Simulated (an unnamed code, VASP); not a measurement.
# AlAs in two plane-wave programs, part 2 of 2

Aim: how closely do two programs agree when they are given the same cell, functional and k mesh? The cell is generated by rule, not measured, and may not be a known phase. Of the first pair: The structure shown is the start of the unnamed-code relaxation below; VASP solves that cell, so the two are compared at the walk's first step.

VASP 6.6.1 and the unnamed code.

So far: Starting point; the unnamed code: relaxation, PBE; VASP: single point, PBE, start cell, pair 1.

**3. VASP: single point, PBE, start cell, pair 1 (continued)**

Level of this step: PBE; plane waves and PAW (Al, As); invented cell (VASP).

Numbers of over 12 decimals in the logs are rounded to 6 here.

OUTCAR, selected parts (step 3):

```text
ion  position               nearest neighbor table
   1  0.000  0.000  0.000-   4 2.48   6 2.49   6 2.49   6 2.49
   2  0.333  0.667  0.333-   5 2.48   4 2.49   4 2.49   4 2.49
   3  0.667  0.333  0.667-   6 2.48   5 2.49   5 2.49   5 2.49
   4  0.000  0.000  0.250-   1 2.48   2 2.49   2 2.49   2 2.49
   5  0.333  0.667  0.583-   2 2.48   3 2.49   3 2.49   3 2.49
   6  0.667  0.333  0.917-   3 2.48   1 2.49   1 2.49   1 2.49

  LATTYP: Found a hexagonal cell.
 ALAT       =     4.0660000000
 C/A-ratio  =     2.4348669454

 Subroutine GETGRP returns: Found  6 space group operations
 (whereof  6 operations were pure point group operations)

The static configuration has the point symmetry C_3v.

 Found     24 irreducible k-points:

   k-points           NKPTS =     24   k-points in BZ     NKDIM =     24   number of bands    NBANDS=     18

   dimension x,y,z NGX =    28 NGY =   28 NGZ =   70
   dimension x,y,z NGXF=    56 NGYF=   56 NGZF=  140

   ENCUT  =  400.0 eV  29.40 Ry    5.42 a.u.   6.63  6.63 16.14*2*pi/ulx,y,z

   NELECT =      24.0000    total number of electrons

 k-points in reciprocal lattice and weights: Automatic mesh
   0.00000000  0.00000000  0.00000000       0.007
   0.16666667  0.00000000  0.00000000       0.042
   0.33333333 -0.00000000  0.00000000       0.042
   0.50000000 -0.00000000  0.00000000       0.021
   0.16666667  0.16666667  0.00000000       0.042
   0.33333333  0.16666667  0.00000000       0.083
   0.33333333  0.33333333  0.00000000       0.014
   0.00000000  0.00000000  0.25000000       0.014
   0.16666667  0.00000000  0.25000000       0.042
[...]
0.33333333  0.16666667  0.50000000       0.083
   0.33333333  0.33333333  0.50000000       0.014

 average (electrostatic) potential at core
       1 -76.5888       2 -76.5888       3 -76.5888       4 -49.9230       5 -49.9230
       6 -49.9230

 E-fermi :   4.3070

 k-point     1 :       0.0000    0.0000    0.0000
  band No.  band energies     occupation
    ...
      8       2.8895      2.00000
      9       2.8895      2.00000
     10       3.5434      2.00000
     11       3.5434      2.00000
     12       3.5626      2.00000
     13       5.2867      0.00000
     14       5.7208      0.00000
     15       5.7208      0.00000
     16       7.7398      0.00000
     17       7.7398      0.00000
    ...

 k-point     2 :       0.1667    0.0000    0.0000
  band No.  band energies     occupation
    ...
      8       1.9211      2.00000
      9       2.2914      2.00000
     10       2.8669      2.00000
     11       3.1608      2.00000
     12       3.2920      2.00000
     13       6.3965      0.00000
     14       6.4739      0.00000
     15       6.8316      0.00000
     16       7.7237      0.00000
     17       8.1672      0.00000
    ...

 k-point     3 :       0.3333   -0.0000    0.0000
  band No.  band energies     occupation
    ...
      8       1.3009      2.00000
      9       1.6812      2.00000
     10       2.4895      2.00000
     11       2.5102      2.00000
     12       2.5884      2.00000
     13       5.5804      0.00000
     14       6.5157      0.00000
     15       6.6346      0.00000
     16       6.6620      0.00000
     17       8.0160      0.00000
    ...

  Total       -0.4108902     -0.4108902      0.2459155      0.0000000      0.0000000      0.0000000
  in kB       -4.6443877     -4.6443869      2.7796403      0.0000000      0.0000000      0.0000000
  external PRESSURE =      -2.1697114 kB  Pullay stress =       0.0000000 kB

  energy-cutoff  :      400.00
  volume of cell :      141.75
      direct lattice vectors                 reciprocal lattice vectors
     4.066000000  0.000000000  0.000000000     0.245941958  0.141994667  0.000000000
    -2.033000000  3.521259000  0.000000000     0.000000000  0.283989334  0.000000000
     0.000000000  0.000000000  9.900169000     0.000000000  0.000000000  0.101008377

 POSITION                                       TOTAL-FORCE (eV/Angst)
 -----------------------------------------------------------------------------------
      0.00000      0.00000      0.00000         0.000000     -0.000000     -0.051437
     -0.00000      2.34751      3.30006         0.000000     -0.000000     -0.051437
      2.03300      1.17375      6.60011        -0.000000     -0.000000     -0.051437
      0.00000      0.00000      2.47504        -0.000000      0.000000      0.051437
     -0.00000      2.34751      5.77510         0.000000      0.000000      0.051437
      2.03300      1.17375      9.07516        -0.000000      0.000000      0.051437
 -----------------------------------------------------------------------------------
    total drift:                               -0.000000     -0.000003     -0.000433

  FREE ENERGIE OF THE ION-ELECTRON SYSTEM (eV)
  ---------------------------------------------------
  free  energy   TOTEN  =       -28.1483421219 eV

  energy  without entropy=      -28.1483421219  energy(sigma->0) =      -28.14834212

 total charge
# of ion       s       p       d       tot
------------------------------------------
    1        0.403   0.355   0.000   0.758
    2        0.403   0.355   0.000   0.758
    3        0.403   0.355   0.000   0.758
    4        1.194   1.655   0.023   2.872
    5        1.194   1.655   0.023   2.872
    6        1.194   1.655   0.023   2.872
--------------------------------------------------
tot          4.792   6.031   0.069  10.891

[... 3 further parts left out ...]
```

The run ends at a pressure of -0.22 GPa, with forces up to 0.051 eV/Å.

**4. Comparison**

Known differences besides the potentials themselves: fixed occupations in the unnamed code, narrow Gaussian smearing in VASP; the data sets hold 54 valence electrons in the unnamed code (on its default PAW (the set named soft_2) files) and 24 in VASP; the cutoff is 420 eV in the unnamed code and 400 eV in VASP. Total energies have different zeros and are not compared.

Forces (eV/Å; atoms numbered as in POSCAR):

| atom | unnamed code x, y, z | VASP x, y, z |
| --- | --- | --- |
| Al1 | 0.000, 0.000, -0.051 | 0.000, 0.000, -0.051 |
| Al2 | 0.000, 0.000, -0.051 | 0.000, 0.000, -0.051 |
| Al3 | 0.000, 0.000, -0.051 | 0.000, 0.000, -0.051 |
| As4 | 0.000, 0.000, 0.051 | 0.000, 0.000, 0.051 |
| As5 | 0.000, 0.000, 0.051 | 0.000, 0.000, 0.051 |
| As6 | 0.000, 0.000, 0.051 | 0.000, 0.000, 0.051 |

The forces differ by 0.4 meV/Å r.m.s., which is 1.4 % of the r.m.s. force of 0.030 eV/Å (both taken over all components).

**5. The unnamed code: relaxation, PBE**

This run makes the geometry at which the two programs are then compared.

The structure compared here is the end of the unnamed-code relaxation.

This is the run of step 2 again, met here at its other cell.

**6. VASP: single point, PBE, cell relaxed in part, pair 2**

The same cell, functional and mesh now go to VASP, with its own data sets.

INCAR

```
SYSTEM = AlAs
PREC = Accurate
ENCUT = 500
EDIFF = 1E-06
NELM = 120
ISMEAR = 0
SIGMA = 0.01
LREAL = .FALSE.
ALGO = Normal
GGA = PE
NBANDS = 18
LORBIT = 11
LWAVE = .FALSE.
LCHARG = .FALSE.
ISIF = 2
LASPH = .TRUE.
GGA_COMPAT = .FALSE.
EFERMI = MIDGAP
KPAR = 2
```

POSCAR

```
AlAs
1.0
    4.0660000000      0.0000000000      0.0000000000
   -2.0330000000      3.5212592918      0.0000000000
    0.0000000000      0.0000000000      9.8992927281
Al As
3 3
Direct
    0.0000000000      0.0000000000      0.9997004053
    0.3333333333      0.6666666667      0.3330337386
    0.6666666667      0.3333333333      0.6663670719
    0.0000000000      0.0000000000      0.2502995947
    0.3333333333      0.6666666667      0.5836329281
    0.6666666667      0.3333333333      0.9169662614
```

KPOINTS

```
Automatic mesh
0
Gamma
6 6 4
0 0 0
```

The projector-augmented-wave data sets are Al and As (PBE family, release 64).

The run is started by

```console
$ mpirun -np 2 vasp_std
```

Output:

```text
[... set-up lines as in an earlier step ...]
 entering main loop
       N       E                     dE             d eps       ncg     rms          rms(c)
DAV:   1     0.708760703008E+02    0.70876E+02   -0.85642E+03   864   0.101E+03
DAV:   2    -0.229990150586E+02   -0.93875E+02   -0.90528E+02  1114   0.150E+02
DAV:   3    -0.287255198641E+02   -0.57265E+01   -0.57105E+01  1130   0.394E+01
DAV:   4    -0.287938143508E+02   -0.68294E-01   -0.68263E-01  1136   0.488E+00
[...]
DAV:  11    -0.281503106440E+02    0.16501E-05   -0.34082E-05  1164   0.253E-02    0.112E-02
DAV:  12    -0.281503124912E+02   -0.18473E-05   -0.53185E-06   992   0.132E-02    0.289E-03
DAV:  13    -0.281503128769E+02   -0.38569E-06   -0.13458E-06   830   0.564E-03
   1 F= -.28150313E+02 E0= -.28150313E+02  d E =0.000000E+00
```

OUTCAR, selected parts (step 6):

```text
  Total       -0.3244467     -0.3244467      0.1221584      0.0000000      0.0000000      0.0000000
  in kB       -3.6676201     -3.6676201      1.3809073      0.0000000      0.0000000      0.0000000
  external PRESSURE =      -1.9847776 kB  Pullay stress =       0.0000000 kB

 POSITION                                       TOTAL-FORCE (eV/Angst)
 -----------------------------------------------------------------------------------
      0.00000      0.00000      9.89633        -0.000000     -0.000000     -0.000031
     -0.00000      2.34751      3.29680        -0.000000     -0.000000     -0.000031
      2.03300      1.17375      6.59656         0.000000     -0.000000     -0.000031
      0.00000      0.00000      2.47779         0.000000     -0.000000      0.000031
     -0.00000      2.34751      5.77755         0.000000      0.000000      0.000031
      2.03300      1.17375      9.07732        -0.000000      0.000000      0.000031
 -----------------------------------------------------------------------------------
    total drift:                               -0.000000     -0.000000     -0.000624

  FREE ENERGIE OF THE ION-ELECTRON SYSTEM (eV)
  ---------------------------------------------------
  free  energy   TOTEN  =       -28.1503128769 eV

  energy  without entropy=      -28.1503128769  energy(sigma->0) =      -28.15031288

[... 1 part as in an earlier step ...]

[... 2 further parts left out ...]
[key lines of the parts left out:]
E-fermi :   4.3167
```

The run ends at a pressure of -0.20 GPa.

**7. Side by side**

What differs besides the data sets and the points named for the pairs above, as far as they apply: the data sets hold 54 valence electrons in the unnamed code (on its default PAW (the set named soft_2) files) and 24 in VASP; the cutoff is 420 eV in the unnamed code and 500 eV in VASP; the unnamed code's pressure holds a Pulay correction, VASP's none. Total energies have different zeros and are not compared.

Both answers:

| quantity | unnamed code | VASP | difference |
| --- | --- | --- | --- |
| pressure (GPa) | -0.35 | -0.20 | -0.15 |
| gap on the k mesh (eV) | 1.479 | 1.469 | +0.009 |

A gap on the mesh is an upper bound, since the band edges may lie between its points.

**8. Summary of results**

| Property | Result |
| --- | --- |
| r.m.s. force difference (single point, PBE, start cell, pair 1) | 0.41 meV/Å |
| difference in gap on the k mesh (single point, PBE, cell relaxed in part, pair 2) | 0.0092 eV |

What this shows: The difference in gap on the k mesh is 0.0092 eV (single point, PBE, cell relaxed in part, pair 2), within the 0.08 eV picked in this series as the mark of a large difference. The data sets hold unlike numbers of valence electrons (54 in the unnamed code and 24 in VASP), so part of the differences may come from the potentials. How closely two codes agree says nothing of how well the functional describes the real material.

[Lines on the potential files, build, host, timing and source positions are cut from VASP's logs without a mark.]

[Logs are printed without paths, hosts, clocks, repeated set-up lines and the standing remarks that a program may print on its own settings, such as how far it seeks lower states.]

[Hosts, paths, dates, database ids (printed as entryN), source tags and the programs' standing remarks are cut or masked in the printed files.]

[VASP runs that did not converge can be left out without a line of their own.]
